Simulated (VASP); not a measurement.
Method: HSE06 screened hybrid, VASP's PBE PAW potentials (set 64) (plane waves; VASP).

VASP input:

KPOINTS:
```
Automatic mesh
0
Gamma
1 1 1
0 0 0
```

### INCAR
```
AEXX=0.25
ALGO=Normal
EDIFF=1E-5
ENCUT=400
GGA=PE
HFSCREEN=0.2
ISIF=0
ISMEAR=0
ISPIN=2
ISYM=0
LASPH=.TRUE.
LCHARG=.FALSE.
LHFCALC=.TRUE.
LMAXMIX=6
LORBIT=10
LREAL=Auto
LWAVE=.FALSE.
NELECT=507.0
NELM=50
NELMIN=4
NUPDOWN=1
PREC=Normal
PRECFOCK=Fast
SIGMA=0.05
SYSTEM=Hf32O63
```

### POSCAR
```
Hf32O63
1
   10.2706259136     0.0000000000    -0.0142666466
    0.0000000000    10.3806340934     0.0000000000
   -1.7810476476     0.0000000000    10.4743597843
Hf O
32 63
Direct
  0.1392644068   0.2283107168   0.3537552284
  0.3613330033   0.2713749688   0.1470031586
  0.3616830899   0.4786445904   0.3969221322
  0.1380468029   0.0215390414   0.1031895692
  0.1390259521   0.2290801642   0.8531561464
  0.3613885235   0.2726797798   0.6463659069
  0.3606023804   0.4775150058   0.8962026837
  0.1383900222   0.0214826331   0.6039316102
  0.1391715476   0.7286238576   0.3570818113
  0.3611467078   0.7720416958   0.1470802739
  0.3635459748   0.9786114669   0.3964823247
  0.1371804532   0.5224074187   0.1045278065
  0.1374826974   0.7278549510   0.8522351977
  0.3579825740   0.7696398490   0.6447782913
  0.3610918947   0.9775022763   0.8959328142
  0.1427612521   0.5264309872   0.6007742949
  0.6393541588   0.2290478324   0.3534312066
  0.8617470858   0.2714508522   0.1466585375
  0.8633707254   0.4777744762   0.3982075668
  0.6380079632   0.0215262013   0.1030917586
  0.6386302225   0.2284014888   0.8530262414
  0.8625615337   0.2730071891   0.6456803351
  0.8613367588   0.4783475494   0.8960812078
  0.6379894170   0.0214796506   0.6035908448
  0.6390577052   0.7285957127   0.3538005431
  0.8615091642   0.7708817765   0.1469295977
  0.8619076224   0.9784584200   0.3968800169
  0.6380038984   0.5216046019   0.1035617185
  0.6362028960   0.7282000369   0.8527453422
  0.8615194584   0.7713413117   0.6474619332
  0.8610962554   0.9782765819   0.8966288821
  0.6388733114   0.5223930545   0.6037319008
  0.2242658651   0.3697224140   0.4896873527
  0.2758445952   0.1289569610   0.0104609614
  0.2763222936   0.1216131700   0.2602971087
  0.2237995421   0.3797640400   0.2393937986
  0.0344806138   0.1658911926   0.1723158074
  0.4646498077   0.3308925885   0.3288411433
  0.4654044266   0.4159855691   0.0779587814
  0.0354842372   0.0824828847   0.4220391240
  0.2234996699   0.3709132115   0.9901107956
  0.2760233479   0.1283801174   0.5106419914
  0.2761588165   0.1206744870   0.7604606749
  0.2252105146   0.3786406526   0.7403840046
  0.0353998076   0.1664407108   0.6718751997
  0.4663232325   0.3336773804   0.8278222763
  0.4653411145   0.4179920752   0.5784669476
  0.0343694920   0.0836826891   0.9219634456
  0.2289317731   0.8690417858   0.4885804286
  0.2752253625   0.6283755879   0.0117577993
  0.2771313793   0.6228460640   0.2660345986
  0.2247620094   0.8801987728   0.2393891642
  0.0336834960   0.6656917363   0.1728003702
  0.4665334951   0.8343552103   0.3268567440
  0.4650191542   0.9162588973   0.0775341205
  0.0372664463   0.5812216669   0.4206987134
  0.2231596469   0.8707675151   0.9895165211
  0.2775766796   0.6206119225   0.7590251795
  0.2218221407   0.8787303213   0.7394942271
  0.0318200657   0.6657165493   0.6741573063
  0.4627539046   0.8316591811   0.8283851672
  0.4659802728   0.9167813555   0.5778085740
  0.0340230292   0.5837169346   0.9232771311
  0.7217458417   0.3712269807   0.4895723862
  0.7758528444   0.1289521542   0.0102507393
  0.7765761821   0.1207876841   0.2598575722
  0.7243232454   0.3787422823   0.2397030456
  0.5347785978   0.1665997951   0.1718301427
  0.9663177879   0.3333398441   0.3265874216
  0.9658162902   0.4155279536   0.0768447590
  0.5358521943   0.0833206662   0.4221148357
  0.7242204661   0.3709929914   0.9897984198
  0.7766493180   0.1293219573   0.5103399498
  0.7760707060   0.1208389792   0.7605255671
  0.7242592583   0.3790236639   0.7398474540
  0.5348835309   0.1674305297   0.6719082877
  0.9658624819   0.3337823437   0.8270847833
  0.9653153393   0.4161501073   0.5762159135
  0.5344981818   0.0829241261   0.9216510101
  0.7241350315   0.8715183129   0.4895326794
  0.7753252242   0.6287156759   0.0105794117
  0.7754602925   0.6208727261   0.2605330318
  0.7235354091   0.8789925203   0.2395119148
  0.5338216947   0.6659101011   0.1729499319
  0.9637712306   0.8322151307   0.3289856636
  0.9650355963   0.9164392393   0.0782467005
  0.5333940545   0.5849102325   0.4230436877
  0.7232534623   0.8707765863   0.9898428076
  0.7765313112   0.6295448250   0.5095682663
  0.7750798120   0.6209468648   0.7610536234
  0.7229347740   0.8791319569   0.7403919978
  0.5331009553   0.6659554913   0.6717662316
  0.9649626330   0.8335958066   0.8286495270
  0.9657600598   0.9164924205   0.5779367654
  0.5337195016   0.5832342673   0.9228771305
```

POTCAR, in this order: Hf O (PBE.64 set). Program: vasp_gam. Read from the step before: WAVECAR. The INCAR's line for the spin-polarised start is left out here.

The run wrote:

**OSZICAR**
```
       N       E                     dE             d eps       ncg     rms          rms(c)
DAV:   1    -0.115095791219E+04   -0.11510E+04   -0.41889E+01  1312   0.115E+01    0.270E+01
DAV:   2    -0.115093344564E+04    0.24467E-01   -0.18357E+00  1696   0.215E+00    0.221E+01
DAV:   3    -0.115080690524E+04    0.12654E+00   -0.46505E-01  1424   0.103E+00    0.144E+01
DAV:   4    -0.115078124244E+04    0.25663E-01   -0.59806E-02  1408   0.461E-01    0.898E+00
DAV:   5    -0.115077182771E+04    0.94147E-02   -0.15302E-02  1416   0.241E-01    0.549E+00
DAV:   6    -0.115077001343E+04    0.18143E-02   -0.41806E-03  1424   0.118E-01    0.336E+00
DAV:   7    -0.115076967641E+04    0.33702E-03   -0.11741E-03  1552   0.547E-02    0.207E+00
DAV:   8    -0.115076969700E+04   -0.20591E-04   -0.42736E-04  1472   0.349E-02    0.127E+00
DAV:   9    -0.115076975965E+04   -0.62655E-04   -0.11198E-04  1360   0.173E-02    0.776E-01
DAV:  10    -0.115076980644E+04   -0.46781E-04   -0.32896E-05   928   0.108E-02    0.469E-01
DAV:  11    -0.115076983801E+04   -0.31570E-04   -0.15966E-05   888   0.735E-03    0.286E-01
DAV:  12    -0.115076985790E+04   -0.19891E-04   -0.44532E-06   792   0.400E-03    0.174E-01
DAV:  13    -0.115076987015E+04   -0.12250E-04   -0.19421E-06   728   0.282E-03    0.107E-01
DAV:  14    -0.115076987759E+04   -0.74394E-05   -0.88464E-07   704   0.186E-03
   1 F= -.11507699E+04 E0= -.11507699E+04  d E =-.493010E-16  mag=     1.0000
```

**OUTCAR**
```
------------------------ aborting loop because EDIFF is reached ----------------------------------------
  volume of cell :     1116.47
      direct lattice vectors                 reciprocal lattice vectors
    10.270625914  0.000000000 -0.014266647     0.097388052  0.000000000  0.016559748
     0.000000000 10.380634093  0.000000000     0.000000000  0.096333229  0.000000000
    -1.781047648  0.000000000 10.474359784     0.000132648  0.000000000  0.095493784
 POSITION                                       TOTAL-FORCE (eV/Angst)
 -----------------------------------------------------------------------------------
      0.80028      2.37001      3.70337        -0.152279      0.065275      0.024113
      3.44930      2.81704      1.53461         0.197367      0.064797      0.147292
      3.00777      4.96863      4.15235         0.002925      0.105133      0.201691
      1.23404      0.22359      1.07888        -0.188473     -0.014181     -0.047258
     -0.09163      2.37800      8.93428        -0.164500      0.036431     -0.162175
      2.56048      2.83059      6.76511         0.142170      0.179270     -0.016687
      2.10743      4.95691      9.38200         0.144570      0.027045     -0.088341
      0.34572      0.22300      6.32382        -0.100397     -0.094627     -0.115957
      0.79340      7.56358      3.73822        -0.120540     -0.149944      0.317637
      3.44725      8.01428      1.53542         0.142585      0.002684      0.175957
      3.02769     10.15861      4.14771         0.083352     -0.211861      0.199943
      1.22276      5.42292      1.09290        -0.195661      0.107905     -0.021409
     -0.10584      7.55560      8.92466        -0.177613     -0.114920     -0.295923
      2.52832      7.98935      6.74853        -0.175292     -0.245561     -0.135181
      2.11294     10.14709      9.37917         0.185029     -0.117924     -0.001671
      0.39624      5.46469      6.29069         0.194088      0.430867     -0.377429
      5.93709      2.37766      3.69284        -0.324463     -0.013812     -0.059277
      8.58948      2.81783      1.52386         0.256551      0.048619      0.122179
      8.15813      4.95960      4.15865         0.422922      0.096367      0.220411
      6.36913      0.22346      1.07072        -0.226148      0.023376     -0.075802
      5.03985      2.37095      8.92579        -0.258400     -0.006348     -0.143648
      7.70906      2.83399      6.75078         0.295587      0.129037      0.046419
      7.25050      4.96555      9.37359         0.284470     -0.014998      0.058977
      5.47753      0.22297      6.31313        -0.299096     -0.010354     -0.132209
      5.93339      7.56329      3.69672        -0.274269     -0.065065     -0.067019
      8.58655      8.00224      1.52670         0.277166      0.006017      0.192114
      8.14547     10.15702      4.14477         0.267962     -0.131747      0.112008
      6.36825      5.41459      1.07564        -0.242477      0.076254     -0.088762
      5.01542      7.55918      8.92289        -0.315201     -0.034618     -0.194255
      7.69518      8.00701      6.76946         0.450134     -0.116238      0.101478
      7.24706     10.15513      9.37933         0.258186     -0.072251      0.066736
      5.48635      5.42277      6.31459        -0.363333      0.072123     -0.127472
      1.43119      3.83795      5.12596         0.143254     -0.272550     -0.101470
      2.81447      1.33866      0.10564        -0.139880      0.000509     -0.010672
      2.37440      1.26242      2.72250        -0.156511      0.039772     -0.032348
      1.87219      3.94219      2.50430         0.144658     -0.046453     -0.050501
      0.04723      1.72206      1.80441         0.024177      0.015992      0.047846
      4.18656      3.43487      3.43777         0.090203     -0.131154     -0.168364
      4.64115      4.31819      0.80993        -0.039909     -0.004380     -0.055004
     -0.38723      0.85622      4.42008         0.014470      0.005258      0.067252
      0.53205      3.85031     10.36759         0.155134     -0.023338      0.012189
      1.92545      1.33267      5.34471        -0.139699      0.011605     -0.013273
      1.48191      1.25268      7.96140        -0.140985     -0.005152      0.018956
      0.99439      3.93053      7.75184         0.184938     -0.141768      0.181833
     -0.83306      1.72776      7.03696         0.020283      0.012492      0.100165
      3.31504      3.46378      8.66426         0.000935     -0.035678     -0.041369
      3.74907      4.33902      6.05243         0.091878     -0.084996     -0.024250
     -1.28906      0.86868      9.65649         0.018021     -0.022504      0.088457
      1.48109      9.02120      5.11430         0.192549      0.339724     -0.084074
      2.80580      6.52294      0.11923        -0.129092     -0.011854      0.007777
      2.37249      6.46554      2.78259        -0.107220     -0.004034     -0.169467
      1.88208      9.13702      2.50424         0.165402      0.060006     -0.084742
      0.03818      6.91030      1.80949         0.000761     -0.025586     -0.045827
      4.20944      8.66114      3.41696         0.015039     -0.015179     -0.123302
      4.63795      9.51135      0.80549        -0.021512      0.037484     -0.083147
     -0.36653      6.03345      4.40602        -0.189647     -0.134180     -0.073647
      0.52961      9.03912     10.36137         0.176082      0.034024      0.028528
      1.49903      6.44235      7.94634        -0.128902     -0.056799      0.306402
      0.96118      9.12178      7.74256         0.079479      0.102021      0.094470
     -0.87389      6.91056      7.06091        -0.321893      0.229574      0.321093
      3.27738      8.63315      8.67020         0.011112      0.073233      0.051487
      3.75680      9.51677      6.04553         0.090703      0.169323     -0.130482
     -1.29496      6.05935      9.67025        -0.001247     -0.050561      0.105425
      6.54083      3.85357      5.11766         0.178417     -0.048281     -0.029406
      7.95024      1.33861      0.09630        -0.152354     -0.006122     -0.002361
      7.51310      1.25385      2.71076        -0.157057      0.010634     -0.008354
      7.01233      3.93159      2.50040         0.139779     -0.022172     -0.008561
      5.18647      1.72941      1.79218         0.067780     -0.017619      0.060815
      9.34302      3.46028      3.40701        -0.076975     -0.060272     -0.115335
      9.78267      4.31344      0.79112        -0.097650     -0.010485     -0.073695
      4.75173      0.86492      4.41374         0.109001      0.033866      0.079832
      5.67532      3.85114     10.35717         0.135224     -0.013117      0.003607
      7.06773      1.34244      5.33440        -0.131652      0.020628     -0.025330
      6.61620      1.25439      7.95495        -0.147504     -0.013586      0.022782
      6.12089      3.93451      7.73910         0.155653     -0.014698      0.042950
      4.29689      1.73804      7.03018         0.074284     -0.017538      0.116012
      8.44693      3.46487      8.64940        -0.075742     -0.007509     -0.059179
      8.88812      4.31990      6.02172        -0.321745     -0.146195     -0.112571
      3.84813      0.86081      9.64608         0.065495     -0.000566      0.095941
      6.56544      9.04691      5.11721         0.134845      0.009677      0.013597
      7.94423      6.52647      0.09975        -0.146880     -0.018319     -0.007138
      7.50044      6.44505      2.71785        -0.153236      0.002577     -0.043521
      7.00458      9.12450      2.49841         0.126118      0.020422     -0.017425
      5.17465      6.91257      1.80392         0.084210     -0.006761      0.051536
      9.31259      8.63892      3.43216        -0.161604      0.099440     -0.126472
      9.77216      9.51322      0.80582        -0.060716      0.027612     -0.099573
      4.72483      6.07174      4.42350         0.166241      0.005035      0.060240
      5.66531      9.03921     10.35765         0.156978      0.016099      0.005612
      7.06790      6.53507      5.32632        -0.170491      0.008780     -0.005569
      6.60508      6.44582      7.96049        -0.162080     -0.016792      0.040476
      6.10632      9.12595      7.74482         0.157459      0.011658      0.035504
      4.27883      6.91304      7.02872         0.247919     -0.066561      0.164928
      8.43491      8.65325      8.66581        -0.117656      0.054232     -0.049764
      8.88963      9.51377      6.03974        -0.080614      0.058006     -0.091723
      3.83795      6.05434      9.65893         0.085045     -0.013680      0.105723
 -----------------------------------------------------------------------------------
    total drift:                                0.061113      0.085516     -0.013775
  FREE ENERGIE OF THE ION-ELECTRON SYSTEM (eV)
  ---------------------------------------------------
  free  energy   TOTEN  =     -1150.7698775863 eV

  energy  without entropy=    -1150.7698775863  energy(sigma->0) =    -1150.76987759
...
```
(Selected blocks of OUTCAR.)

### OUTCAR
```
 val. band max:        6.9712836317   @ k =   0.0000   0.0000   0.0000

 cond. band min:       7.5803831089   @ k =   0.0000   0.0000   0.0000


 Fermi energy:         7.2705719527

 spin component 1

 k-point     1 :       0.0000    0.0000    0.0000
  band No.  band energies     occupation
      1     -17.6579      1.00000
      2     -17.1847      1.00000
      3     -16.9637      1.00000
      4     -16.9547      1.00000
      5     -16.9223      1.00000
      6     -16.9167      1.00000
      7     -16.8129      1.00000
      8     -16.7987      1.00000
      9     -16.7828      1.00000
     10     -16.7656      1.00000
     11     -16.7498      1.00000
     12     -16.6938      1.00000
     13     -16.6149      1.00000
     14     -16.5902      1.00000
     15     -16.5318      1.00000
     16     -16.5065      1.00000
     17     -16.4462      1.00000
     18     -16.3937      1.00000
     19     -16.3323      1.00000
     20     -16.3225      1.00000
     21     -16.2848      1.00000
     22     -16.2598      1.00000
     23     -16.2338      1.00000
     24     -16.2157      1.00000
     25     -16.1953      1.00000
     26     -16.1851      1.00000
     27     -16.1788      1.00000
     28     -16.1559      1.00000
     29     -16.1527      1.00000
     30     -16.1229      1.00000
     31     -16.1090      1.00000
     32     -16.0679      1.00000
     33     -15.9818      1.00000
     34     -15.9762      1.00000
     35     -15.9245      1.00000
     36     -15.8984      1.00000
     37     -15.8123      1.00000
     38     -15.8033      1.00000
     39     -15.7766      1.00000
     40     -15.7683      1.00000
     41     -15.7120      1.00000
     42     -15.6925      1.00000
     43     -15.6894      1.00000
     44     -15.6778      1.00000
     45     -15.6711      1.00000
     46     -15.6602      1.00000
     47     -15.6506      1.00000
     48     -15.6481      1.00000
     49     -15.6397      1.00000
...
```

The cell is charged, with a uniform compensating background. The supercell is sampled at Γ alone, which is coarse: total energies, pressure and levels can be off, energies of defects by several tenths of an eV. The run has a spin-polarised start. Unless said otherwise, spin-orbit coupling is left out, though it shifts the bands of the heavy elements here.

The cell is a supercell of monoclinic HfO2 (P2_1/c) with one oxygen vacancy (vac_O4), charge -1. The "val. band max" in the log is the highest filled level, here that of the unpaired extra electron, so its distance to the "cond. band min" is not the band gap of HfO2. The cell's shape comes from a PBE relaxation.
